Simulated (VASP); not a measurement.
# A VASP study of SrSnP (PBEsol + D3(BJ)): structure first, properties next, part 4 of 6

What structure does SrSnP take at this level, and what are its properties? The start is a computed cell from the Materials Project.

VASP 6.6.1; PBEsol with D3(BJ); plane waves and PAW (Sr_sv, Sn_d, P).

Still holding for the runs below: The k-mesh is coarse for a metal.

So far. Step 4 (Density, ELF and potential (PBEsol + D3(BJ))): In this run the pressure is 0.04 GPa, small enough to go on. Step 5 (Bands along the symmetry lines (PBEsol + D3(BJ))): There is no gap at this level. The relaxed cell has a = 4.261, c = 8.745 Å (conventional setting).

## 6. Total and projected DOS (PBEsol + D3(BJ))

A density of states needs more k-points than a total energy; ISMEAR = -5 takes tetrahedra, and LORBIT projects the states on the PAW spheres. The mesh is finer than in the run before.

INCAR reads:

```
SYSTEM = SrSnP
PREC = Accurate
ENCUT = 400
EDIFF = 1E-06
NELM = 100
ISMEAR = -5
SIGMA = 0.05
LREAL = .FALSE.
ALGO = Normal
GGA = PS
IVDW = 12
NBANDS = 45
LORBIT = 11
LWAVE = .FALSE.
LCHARG = .FALSE.
KPAR = 4
NEDOS = 2001
```

POSCAR reads:

```
SrSnP
1.0
    4.2607008705      0.0000000000      0.0000000000
    0.0000000000      4.2607008705      0.0000000000
    0.0000000000      0.0000000000      8.7452042507
Sr Sn P
2 2 2
Direct
    0.0000000000      0.5000000000      0.6695562482
    0.5000000000      0.0000000000      0.3304437518
    0.5000000000      0.0000000000      0.9467962549
    0.0000000000      0.5000000000      0.0532037451
    0.0000000000      0.5000000000      0.3320272186
    0.5000000000      0.0000000000      0.6679727814
```

KPOINTS reads:

```
Automatic mesh
0
Gamma
7 7 4
0 0 0
```

Potentials, in the order of the species: Sr_sv, Sn_d and P (PBE family, release 64).

Launch:

```bash
> mpirun -np 4 vasp_std
```

The program printed:

```text
[... set-up lines as in an earlier step ...]
 entering main loop
       N       E                     dE             d eps       ncg     rms          rms(c)
DAV:   1     0.501698418216E+03    0.50170E+03   -0.22522E+04  2820   0.127E+03
DAV:   2     0.420463637051E+02   -0.45965E+03   -0.43593E+03  2724   0.391E+02
DAV:   3    -0.259401528093E+02   -0.67987E+02   -0.66585E+02  3590   0.134E+02
DAV:   4    -0.297096879336E+02   -0.37695E+01   -0.37324E+01  3960   0.305E+01
DAV:   5    -0.298794152478E+02   -0.16973E+00   -0.16925E+00  4518   0.544E+00    0.300E+01
DAV:   6    -0.282489398676E+02    0.16305E+01   -0.30974E+00  3812   0.860E+00    0.181E+01
DAV:   7    -0.282837611396E+02   -0.34821E-01   -0.15661E+00  3464   0.428E+00    0.298E+00
DAV:   8    -0.282344285317E+02    0.49333E-01   -0.51917E-01  3541   0.256E+00    0.111E+00
DAV:   9    -0.282316222980E+02    0.28062E-02   -0.77283E-02  3414   0.994E-01    0.375E-01
DAV:  10    -0.282307186248E+02    0.90367E-03   -0.81854E-03  3889   0.405E-01    0.181E-01
DAV:  11    -0.282308385354E+02   -0.11991E-03   -0.14251E-03  3518   0.137E-01    0.706E-02
DAV:  12    -0.282309024963E+02   -0.63961E-04   -0.30106E-04  3974   0.747E-02    0.325E-02
DAV:  13    -0.282308767787E+02    0.25718E-04   -0.57536E-05  3044   0.259E-02    0.580E-03
DAV:  14    -0.282308886780E+02   -0.11899E-04   -0.56972E-06  3235   0.986E-03    0.227E-03
DAV:  15    -0.282308862310E+02    0.24471E-05   -0.88312E-07  1901   0.452E-03    0.113E-03
DAV:  16    -0.282308862471E+02   -0.16096E-07   -0.18283E-07  1745   0.241E-03
   1 F= -.30371386E+02 E0= -.30371386E+02  d E =0.000000E+00
 -----------------------------------------------------------------------------
|                                                                             |
|           W    W    AA    RRRRR   N    N  II  N    N   GGGG   !!!           |
|           W    W   A  A   R    R  NN   N  II  NN   N  G    G  !!!           |
|           W    W  A    A  R    R  N N  N  II  N N  N  G       !!!           |
|           W WW W  AAAAAA  RRRRR   N  N N  II  N  N N  G  GGG   !            |
|           WW  WW  A    A  R   R   N   NN  II  N   NN  G    G                |
|           W    W  A    A  R    R  N    N  II  N    N   GGGG   !!!           |
|                                                                             |
|     Tetrahedron method does not include variations of the Fermi             |
|     occupations, so forces and stress will be inaccurate. We suggest        |
|     using a different smearing scheme ISMEAR = 1 or 2 for metals in         |
|     relaxations.                                                            |
|                                                                             |
 -----------------------------------------------------------------------------
```

Elapsed: 23 s, on 4 MPI ranks of Intel Xeon 6975P-C (Granite Rapids), shared host; peak memory 1.2 GiB; 90 s of CPU time.

Parts of OUTCAR (step 6):

```text
   k-points           NKPTS =     30   k-points in BZ     NKDIM =     30   number of bands    NBANDS=     45

   NELECT =      58.0000    total number of electrons

 E-fermi :   5.0879

 k-point     1 :       0.0000    0.0000    0.0000
  band No.  band energies     occupation
    ...
     25       3.3752      2.00000
     26       3.6156      2.00000
     27       4.6150      2.00000
     28       4.6150      2.00000
     29       5.0419      1.45223
     30       5.0419      0.19812
     31       6.0034      0.00000
     32       7.0596      0.00000
     33       7.8556      0.00000
     34       8.7032      0.00000
    ...

 Edisp (eV)   -2.14050

  Total      -0.06005    -0.06005     0.24562     0.00000     0.00000     0.00000
  in kB      -0.60602    -0.60602     2.47880     0.00000     0.00000     0.00000
  external pressure =        0.42 kB  Pullay stress =        0.00 kB

 POSITION                                       TOTAL-FORCE (eV/Angst)
 -----------------------------------------------------------------------------------
      0.00000      2.13035      5.85541         0.000000      0.000000      0.009330
      2.13035      0.00000      2.88980         0.000000     -0.000000     -0.009330
      2.13035      0.00000      8.27993        -0.000000     -0.000000      0.055610
      0.00000      2.13035      0.46528         0.000000     -0.000000     -0.055610
      0.00000      2.13035      2.90365         0.000000     -0.000000     -0.008442
      2.13035      0.00000      5.84156         0.000000     -0.000000      0.008442
 -----------------------------------------------------------------------------------
    total drift:                                0.000000      0.000000     -0.000000

  FREE ENERGIE OF THE ION-ELECTRON SYSTEM (eV)
  ---------------------------------------------------
  free  energy   TOTEN  =       -30.3713855441 eV

  energy  without entropy=      -30.3713855441  energy(sigma->0) =      -30.37138554

[... 7 parts as in an earlier step ...]

[... 9 further parts left out ...]
```

With tetrahedra the forces and stress of a metal are not exact derivatives of the energy.

This step gave:

```
SCF cycles             : 16
irreducible k-points   : 30
free energy (TOTEN)    : -30.37 eV
Fermi energy           : 5.088 eV
pressure               : 0.04223 GPa
DOS at the Fermi level : 1.730 states/eV/cell
```

The density of states has structure finer than the step of the table below, so its rows give means over 0.5 eV, whole bins alone (the curve runs from -12.0 to 3.66 eV). Peaks (eV: height): total -9.78: 12.5, -3.45: 5.06, -1.88: 9.25, 1.89: 4.95; P p -3.38: 0.668, -2.03: 2.04, -1.88: 2.16, 1.89: 0.355; Sn p -3.45: 1.12, -2.03: 1.13, 2.10: 0.583, 3.17: 0.629; Sr d -1.74: 0.418, 1.89: 0.515, 3.10: 0.711; Sn s -9.92: 1.28, -9.78: 1.56, -7.36: 0.690, -6.22: 1.02.

States under -12.0 eV and over 3.7 eV are left out. The density of states by energy, zero at the Fermi level; means over each step; 7 of 8 lines; values in states/eV/cell:

| energy (eV) | total | P p | Sn p | Sr d | Sn s | Sr p | P s |
| --- | --- | --- | --- | --- | --- | --- | --- |
| -11.5 | 0 | 0 | 0 | 0 | 0 | 0 | 0 |
| -11.0 | 0.224 | 0.00174 | 0.00184 | 8.6e-5 | 0.0655 | 0.00267 | 0.0525 |
| -10.5 | 1.25 | 0.0109 | 0.0178 | 0.00155 | 0.336 | 0.0275 | 0.326 |
| -10.0 | 5.80 | 0.0444 | 0.162 | 0.0290 | 0.841 | 0.148 | 2.18 |
| -9.5 | 0.731 | 0.00419 | 0.0169 | 0.00231 | 0.0670 | 0.0181 | 0.216 |
| -9.0 | 0 | 0 | 0 | 0 | 0 | 0 | 0 |
| -8.5 | 0.162 | 7.1e-4 | 0.00504 | 0.00138 | 0.0404 | 0.00227 | 0.0421 |
| -8.0 | 1.22 | 0.00691 | 0.0483 | 0.00954 | 0.324 | 0.0192 | 0.295 |
| -7.5 | 1.56 | 0.0156 | 0.0818 | 0.00984 | 0.487 | 0.0228 | 0.296 |
| -7.0 | 0.858 | 0.0138 | 0.0448 | 0.00604 | 0.316 | 0.00847 | 0.121 |
| -6.5 | 1.54 | 0.0440 | 0.0784 | 0.00926 | 0.642 | 0.0112 | 0.154 |
| -6.0 | 1.38 | 0.0548 | 0.0559 | 0.00786 | 0.613 | 0.00960 | 0.121 |
| -5.5 | 0.798 | 0.0537 | 0.0379 | 0.00509 | 0.338 | 0.00543 | 0.0554 |
| -5.0 | 0.469 | 0.0446 | 0.0221 | 0.00384 | 0.185 | 0.00378 | 0.0319 |
| -4.5 | 0.00702 | 7.2e-4 | 3.2e-4 | 7.1e-5 | 0.00263 | 3.1e-5 | 5.6e-4 |
| -4.0 | 0.312 | 0.0207 | 0.0926 | 0.00269 | 0.00202 | 0.00477 | 0.00121 |
| -3.5 | 3.66 | 0.482 | 0.782 | 0.0422 | 0.0506 | 0.0557 | 0.0336 |
| -3.0 | 2.98 | 0.485 | 0.548 | 0.0478 | 0.0578 | 0.0451 | 0.0304 |
| -2.5 | 3.54 | 0.638 | 0.587 | 0.0922 | 0.0654 | 0.0566 | 0.0163 |
| -2.0 | 7.55 | 1.68 | 0.924 | 0.310 | 0.122 | 0.154 | 0.0214 |
| -1.5 | 4.78 | 1.22 | 0.312 | 0.240 | 0.0856 | 0.106 | 0.0110 |
| -1.0 | 2.43 | 0.611 | 0.170 | 0.0936 | 0.0585 | 0.0659 | 0.00414 |
| -0.5 | 1.92 | 0.380 | 0.276 | 0.0740 | 0.0440 | 0.0356 | 0.00214 |
| 0.0 | 1.68 | 0.255 | 0.357 | 0.0692 | 0.0448 | 0.0146 | 0.00481 |
| 0.5 | 1.38 | 0.129 | 0.338 | 0.0584 | 0.0925 | 0.00642 | 0.0102 |
| 1.0 | 1.63 | 0.0949 | 0.316 | 0.116 | 0.149 | 0.00665 | 0.0237 |
| 1.5 | 2.19 | 0.144 | 0.228 | 0.262 | 0.121 | 0.0128 | 0.0341 |
| 2.0 | 4.06 | 0.287 | 0.468 | 0.429 | 0.188 | 0.0450 | 0.0606 |
| 2.5 | 3.68 | 0.239 | 0.406 | 0.452 | 0.121 | 0.0445 | 0.0518 |
| 3.0 | 4.28 | 0.226 | 0.516 | 0.622 | 0.115 | 0.0447 | 0.0490 |

Force by atom:

| atom | x (eV/Å) | y (eV/Å) | z (eV/Å) | size |
| --- | --- | --- | --- | --- |
| Sr1 | 0.0000 | 0.0000 | 0.0093 | 0.0093 |
| Sr2 | 0.0000 | 0.0000 | -0.0093 | 0.0093 |
| Sn3 | 0.0000 | 0.0000 | 0.0556 | 0.0556 |
| Sn4 | 0.0000 | 0.0000 | -0.0556 | 0.0556 |
| P5 | 0.0000 | 0.0000 | -0.0084 | 0.0084 |
| P6 | 0.0000 | 0.0000 | 0.0084 | 0.0084 |

The finer mesh and the other smearing move the Fermi level by -0.11 eV from the 5×5×3 run, one measure of the sampling error in the zero of the bands above. Of the states within 0.3 eV of the Fermi level, the largest shares in the PAW spheres are Sn p 21 % and P p 15 %. The rest lies in smaller channels or between the spheres.

(Continued in part 5 of 6.)

[Lines on the potential files, build, host, timing and source positions are cut from VASP's logs without a mark.]

[Logs are printed without paths, hosts, clocks, repeated set-up lines and the standing remarks that a program may print on its own settings, such as how far it seeks lower states.]

[Hosts, paths, dates, database ids (printed as entryN), source tags and the programs' standing remarks are cut or masked in the printed files.]

[A measured line is paired with the nearest computed mode of its activity, which favours agreement.]

[In band tables of VASP the shares of atoms and orbitals are scaled to a sum of 1 inside the atoms' spheres.]
